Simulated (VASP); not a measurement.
# BeCd (Pm-3m) in VASP: notebook

Runs on BeCd. Level: PBEsol. Tasks: single point.

Program: VASP 6.6.1. These are calculated values, not measurements. Logs are shortened: lines on timing, memory, paths and dates and some standing lists are left out, and cuts for length are marked.

## 1. The cell of the first run

It takes space group Pm-3m (No. 221, cubic). Conventional cell: a = 3.040 Å, b = 3.040 Å, c = 3.040 Å, α = 90.00°, β = 90.00°, γ = 90.00°. Be (site symmetry m-3m) has 8 Cd at 2.63 Å and 6 Be at 3.04 Å within 3.5 Å. Within 3.5 Å of Cd (site symmetry m-3m) lie 8 Be at 2.63 Å and 6 Cd at 3.04 Å.

## 2. Single point, PBEsol

Input file INCAR:

```
PREC     = Accurate       # precision mode
ENCUT    = 600            # plane-wave cutoff, eV
EDIFF    = 1E-6           # SCF threshold, eV
ISMEAR   = 1              # smearing method
SIGMA    = 0.05           # smearing width, eV
LREAL    = F              # projectors in reciprocal space
LASPH    = T              # aspherical terms in the spheres
NELM     = 120            # most SCF steps
ALGO     = Normal         # electronic algorithm
ISIF     = 2              # what is computed and relaxed
LWAVE    = F              # write WAVECAR
LCHARG   = F              # write CHGCAR
GGA      = PS             # functional
NBANDS   = 14             # bands
GGA_COMPAT= F
```

Input file KPOINTS:

```
Automatic mesh
0
Gamma
  15 15 15
```

Input file POSCAR:

```
BeCd
1.0
    3.0401346076      0.0000000000      0.0000000000
    0.0000000000      3.0401346076      0.0000000000
    0.0000000000      0.0000000000      3.0401346076
Be Cd
1 1
Direct
    0.0000000000      0.0000000000      0.0000000000
    0.5000000000      0.5000000000      0.5000000000
```

Potentials or basis: VASP PAW PBE potentials, release 64 (Be, Cd).

Launch:

```sh
cat potpaw_PBE.64/Be/POTCAR potpaw_PBE.64/Cd/POTCAR > POTCAR
mpirun -np 1 vasp_std > vasp.out
```

OUTCAR:

```text
PREC = Accurate
   ENCUT = 600
   EDIFF = 1E-6
   ISMEAR = 1
   LREAL = F
   LASPH = T
   NELM = 120
   ISIF = 2
   GGA = PS

 ion  position               nearest neighbor table
   1  0.000  0.000  0.000-   2 2.63   2 2.63   2 2.63   2 2.63   2 2.63   2 2.63   2 2.63   2 2.63

   2  0.500  0.500  0.500-   1 2.63   1 2.63   1 2.63   1 2.63   1 2.63   1 2.63   1 2.63   1 2.63

  LATTYP: Found a simple cubic cell.
 ALAT       =     3.0401346076

  Lattice vectors:

 A1 = (   3.0401346076,   0.0000000000,   0.0000000000)
 A2 = (   0.0000000000,   3.0401346076,   0.0000000000)
 A3 = (   0.0000000000,   0.0000000000,   3.0401346076)

Analysis of symmetry for initial positions (statically):
=====================================================================
 Subroutine PRICEL returns:
 Original cell was already a primitive cell.

 Routine SETGRP: Setting up the symmetry group for a
 simple cubic supercell.

 Subroutine GETGRP returns: Found 48 space group operations
 (whereof 48 operations were pure point group operations)
 out of a pool of 48 trial point group operations.

The static configuration has the point symmetry O_h .

Analysis of symmetry for dynamics (positions and initial velocities):
=====================================================================
 Subroutine PRICEL returns:
 Original cell was already a primitive cell.

 Routine SETGRP: Setting up the symmetry group for a
 simple cubic supercell.

 Subroutine GETGRP returns: Found 48 space group operations
 (whereof 48 operations were pure point group operations)
 out of a pool of 48 trial point group operations.

The dynamic configuration has the point symmetry O_h .

 Subroutine INISYM returns: Found 48 space group operations
 (whereof 48 operations are pure point group operations),
 and found     1 'primitive' translations

----------------------------------------------------------------------------------------

                                     Primitive cell

  volume of cell :      28.0982

  direct lattice vectors                    reciprocal lattice vectors
     3.040134608  0.000000000  0.000000000     0.328932804  0.000000000  0.000000000
     0.000000000  3.040134608  0.000000000     0.000000000  0.328932804  0.000000000
     0.000000000  0.000000000  3.040134608     0.000000000  0.000000000  0.328932804

  length of vectors
     3.040134608  3.040134608  3.040134608     0.328932804  0.328932804  0.328932804

  position of ions in fractional coordinates (direct lattice)
[... 83 lines left out ...]
   IBRION =     -1    ionic relax: 0-MD 1-quasi-New 2-CG
   NFREE  =      0    steps in history (QN), initial steepest desc. (CG)
   ISIF   =      2    stress and relaxation
   ISYM   =      2    0-nonsym 1-usesym 2-fastsym
   POTIM  = 0.5000    time-step for ionic-motion
   TEBEG  =    0.0;   TEEND  =   0.0 temperature during run
   PSTRESS=    0.0 pullay stress
   NELECT =      14.0000    total number of electrons
   NUPDOWN=      -1.0000    fix difference up-down
   EMIN   =  10.00;   EMAX   =-10.00  energy-range for DOS
   EFERMI =   0.00;   METHOD = LEGACY
   ISMEAR =     1;   SIGMA  =   0.05  broadening in eV -4-tet -1-fermi 0-gaus
   EFERMI_NEDOS =   21; number of points for ismear=-14 and -15
   IALGO  =     38    algorithm
   IMIX   =      4    mixing-type and parameters
     AMIX     =   0.40;   BMIX     =  1.00
     AMIX_MAG =   1.60;   BMIX_MAG =  1.00
  volume/ion in A,a.u.               =      14.05        94.81
  Fermi-wavevector in a.u.,A,eV,Ry     =   1.297851  2.452582 22.917873  1.684416
  Thomas-Fermi vector in A             =   2.429217
   LORBIT       =      0    0 simple, 1 ext, 2 COOP (PROOUT), +10 PAW based schemes
   GGA     = PS    functional components
   LHFCALC =     F    Hartree Fock is set to
   AEXX    =    0.0000 exact exchange contribution
   IVDW    =     0    specifies the selected vdW correction
   LEPSILON=     F    determine dielectric tensor
   LRPA    =     F    only Hartree local field effects (RPA)
 non-spin polarized calculation
 Methfessel and Paxton  Order N= 1 SIGMA  =   0.05
  energy-cutoff  :      600.00
  volume of cell :       28.10
 maximum number of plane-waves:       952
   NGX = 13   NGY = 13   NGZ = 13

 number of electron      13.9999992 magnetization

 Free energy of the ion-electron system (eV)
  ---------------------------------------------------
  ext. energy  EPLUGINS =         0.00000000
  ---------------------------------------------------
  free energy    TOTEN  =        -4.24940146 eV

  energy without entropy =       -4.24936219  energy(sigma->0) =       -4.24938837

 E-fermi :   5.2633     XC(G=0): -11.3882

 val. band max:        5.2556065273   @ k =   0.4667   0.4000   0.0667
 cond. band min:       5.2671089971   @ k =   0.2667   0.2667   0.2667
 fundamental gap:      0.0115024698
 Fermi energy:         5.2633360174

 k-point     1 :       0.0000    0.0000    0.0000
  band No.  band energies     occupation
      1      -5.7168      2.00000
      2      -5.3838      2.00000
      3      -5.3838      2.00000
      4      -4.1853      2.00000
      5      -4.1853      2.00000
      6      -4.1853      2.00000
      7       7.8581      0.00000
      8       7.8581      0.00000
      9       7.8581      0.00000
     10      14.0184      0.00000
     11      14.0184      0.00000
     12      14.7420      0.00000
     13      22.6040      0.00000
     14      22.6040      0.00000
[... 377 lines left out ...]
      1      -5.1839      2.00000
      2      -4.9623      2.00000
      3      -4.7461      2.00000
      4      -4.5130      2.00000
      5      -4.2981      2.00000
      6      -2.9139      2.00000
      7       2.5947      2.00000
      8       7.0139      0.00000
      9      10.4297      0.00000
     10      12.0491      0.00000
     11      15.5352      0.00000
     12      17.3262      0.00000
     13      18.0652      0.00000
     14      18.3197      0.00000

 [... further k-points ...]
[... 5 lines left out ...]
  --------------------------------------------------------------------------------------
  -------------------------------------------------------------------------------------
  Total        0.3073536      0.3073536      0.3073536      0.0000000     -0.0000000     -0.0000000
  in kB       17.5254990     17.5254990     17.5254990      0.0000000     -0.0000000     -0.0000000
  external PRESSURE =      17.5254990 kB  Pullay stress =       0.0000000 kB

 VOLUME and BASIS-vectors are now :
 -----------------------------------------------------------------------------
  energy-cutoff  :      600.00
  volume of cell :       28.10
      direct lattice vectors                 reciprocal lattice vectors
     3.040134608  0.000000000  0.000000000     0.328932804  0.000000000  0.000000000
     0.000000000  3.040134608  0.000000000     0.000000000  0.328932804  0.000000000
     0.000000000  0.000000000  3.040134608     0.000000000  0.000000000  0.328932804

 POSITION                                       TOTAL-FORCE (eV/Angst)
 -----------------------------------------------------------------------------------
      0.00000      0.00000      0.00000         0.000000      0.000000      0.000000
      1.52007      1.52007      1.52007         0.000000      0.000000      0.000000
 -----------------------------------------------------------------------------------
    total drift:                                0.000000     -0.000000     -0.000000

  FREE ENERGIE OF THE ION-ELECTRON SYSTEM (eV)
  ---------------------------------------------------
  free  energy   TOTEN  =        -4.2494014649 eV

  energy  without entropy=       -4.2493621888  energy(sigma->0) =       -4.24938837
```

Run time: 34 s. Hardware: 1 thread of Intel Xeon 8259CL, shared host; peak memory 0.18 GiB.

Results:

```
Free energy            : -4.2494 eV
Pressure               : 1.8 GPa
Band gap on the k mesh : zero (bands 7 and 8 overlap by 3.31 eV)
```

Caveat: the PAW data sets were made with another functional, which shifts forces and pressure a little.

## 3. Single point, PBEsol

This run uses another cell than the first one, of 14.26 Å³/atom.

Input file INCAR:

```
ALGO     = Normal         # electronic algorithm
EDIFF    = 1E-6           # SCF threshold, eV
ENCUT    = 600            # plane-wave cutoff, eV
GGA      = PS             # functional
GGA_COMPAT= False        
ISIF     = 2              # what is computed and relaxed
ISMEAR   = 1              # smearing method
LASPH    = True           # aspherical terms in the spheres
LCHARG   = True           # write CHGCAR
LELF     = True           # ELF
LREAL    = False          # projectors in reciprocal space
LVHAR    = True         
LWAVE    = False          # write WAVECAR
NBANDS   = 14             # bands
NELM     = 120            # most SCF steps
PREC     = Accurate       # precision mode
SIGMA    = 0.05           # smearing width, eV
```

Input file KPOINTS:

```
k-points
0
Gamma
  15 15 15
```

Input file POSCAR:

```
BeCd
1.0
    3.0554890832      0.0000000000      0.0000000000
    0.0000000000      3.0554890832      0.0000000000
    0.0000000000      0.0000000000      3.0554890832
Be Cd
1 1
Direct
    0.0000000000      0.0000000000      0.0000000000
    0.5000000000      0.5000000000      0.5000000000
```

Potentials or basis: VASP PAW PBE potentials, release 64 (Be, Cd).

Launch:

```sh
cat potpaw_PBE.64/Be/POTCAR potpaw_PBE.64/Cd/POTCAR > POTCAR
mpirun -np 1 vasp_std > vasp.out
```

Run time: 33 s. Hardware: 1 thread of Intel Xeon 8259CL, shared host; peak memory 0.18 GiB.

Results (log left out):

```yaml
Free_energy: -4.2525 eV
Pressure: 0.3 GPa
Band_gap_on_the_k_mesh: zero (bands 7 and 8 overlap by 3.33 eV)
```

Levels at points of the mesh, in eV from the Fermi level:
```csv
k point,band 4,band 5,band 6,band 7,band 8,band 9,band 10,band 11
"(0.00, 0.00, 0.00)",-9.38,-9.38,-9.38,2.61,2.61,2.61,8.71,8.71
```

Caveat: the PAW data sets were made with another functional, which shifts forces and pressure a little.

## 4. Single point, PBEsol

This run uses another cell than the first one, of 14.26 Å³/atom.

Input file INCAR:

```
SYSTEM = BeCd
ALGO = Normal ; EDIFF = 1E-6
ENCUT = 600 ; GGA = PS
GGA_COMPAT = .FALSE. ; ISIF = 2
ISMEAR = 1 ; LASPH = .TRUE.
LCHARG = .TRUE. ; LELF = .TRUE.
LREAL = .FALSE. ; LVHAR = .TRUE.
LWAVE = .FALSE. ; NBANDS = 14
NELM = 120 ; PREC = Accurate
SIGMA = 0.05
```

Input file KPOINTS:

```
k-points
0
G
  15 15 15
  0 0 0
```

POSCAR is that of step 3.

Launch:

```sh
cat potpaw_PBE.64/Be/POTCAR potpaw_PBE.64/Cd/POTCAR > POTCAR
mpirun -np 1 vasp_std > vasp.out
```

Wall time 34 s (1 thread of Intel Xeon 8259CL, shared host); peak memory 0.18 GiB.

It converged, with:

```
Free energy            : -4.2525 eV
Pressure               : 0.3 GPa
Band gap on the k mesh : zero (bands 7 and 8 overlap by 3.33 eV)
```

Levels at points of the mesh, in eV from the Fermi level:
```tsv
k point	band 5	band 6	band 7	band 8	band 9	band 10
(0.00, 0.00, 0.00)	-9.38	-9.38	2.61	2.61	2.61	8.71
```

Caveat: the PAW data sets were made with another functional, which shifts forces and pressure a little.

## 5. Single point, PBEsol

This run uses another cell than the first one, of 14.48 Å³/atom.

Input file INCAR:

```
ALGO = Normal
EDIFF = 1E-6
ENCUT = 600
GGA = PS
GGA_COMPAT = F
ISIF = 2
ISMEAR = 1
LASPH = T
LCHARG = F
LREAL = F
LWAVE = F
NBANDS = 14
NELM = 120
PREC = Accurate
SIGMA = 0.05
```

Input file KPOINTS:

```
k-points
0
Gamma
  15 15 15
```

Input file POSCAR:

```
BeCd
1.0
    3.0706907717      0.0000000000      0.0000000000
    0.0000000000      3.0706907717      0.0000000000
    0.0000000000      0.0000000000      3.0706907717
Be Cd
1 1
Direct
    0.0000000000      0.0000000000      0.0000000000
    0.5000000000      0.5000000000      0.5000000000
```

Launch:

```sh
cat potpaw_PBE.64/Be/POTCAR potpaw_PBE.64/Cd/POTCAR > POTCAR
mpirun -np 1 vasp_std > vasp.out
```

Run time: 71 s. Hardware: 1 thread of Intel Xeon 8259CL, shared host; peak memory 0.2 GiB.

It converged, with:

```yaml
Free_energy: -4.2519 eV
Pressure: -1.0 GPa
Band_gap_on_the_k_mesh: zero (bands 7 and 8 overlap by 3.34 eV)
```

Levels at points of the mesh, in eV from the Fermi level:
```
           k point  band 4  band 5  band 6  band 7  band 8  band 9  band 10  band 11
(0.00, 0.00, 0.00)   -9.32   -9.32   -9.32    2.63    2.63    2.63     8.67     8.67
```

Caveat: the PAW data sets were made with another functional, which shifts forces and pressure a little.

## 6. The runs side by side

```tsv
cell	gap on the mesh (eV)	pressure (GPa)
a = 3.040 Å, 2 atoms	none	1.8
a = 3.055 Å, 2 atoms	none	0.3
a = 3.071 Å, 2 atoms	none	-1.0
```

Alike in all rows: task single point; level PBEsol; potentials or basis VASP PAW PBE potentials, release 64 (Be, Cd); no spin polarisation; k mesh 15 × 15 × 15; cutoff (eV) 600; smearing methfessel-paxton 0.05 eV.

Caveats: the PAW data sets were made with another functional, which shifts forces and pressure a little.

Absolute energies hang on the potentials; compare differences alone.

The gap in the log of VASP goes by the Fermi energy; the results here count the filled bands.